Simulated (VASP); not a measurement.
A 63-atom supercell of InP (zinc blende) holds P vacancy in charge state +2. It is relaxed twice, with the total moment held at 1 and at 3 μB. Calculation: PBE GGA, VASP's PBE PAW potentials (set 64) (plane waves; VASP). Run with PREC = Normal, LREAL = Auto, ISYM = 0, NELECT = 249.0, EDIFF = 1E-5, 400 eV cut-off, 1×1×1 Γ-centred mesh, Gaussian smearing of 0.050 eV, potentials In P.

The cell is charged, with a uniform compensating background. The supercell is sampled at Γ alone, which is coarse: total energies, pressure and levels can be off, energies of defects by several tenths of an eV.

Question: Which spin state lies lower, and by how much?

Answer: The state with 1 μB lies lower, by 0.76 eV. In both states the spin is spread over the cell and not bound at the vacancy: the 1 μB state has a hole at the top of the host's valence band. The difference is thus mostly the cost of lifting an electron across the supercell's gap, not a splitting of a localised defect level.

The cell is a supercell with a defect, built from InP (zinc blende).
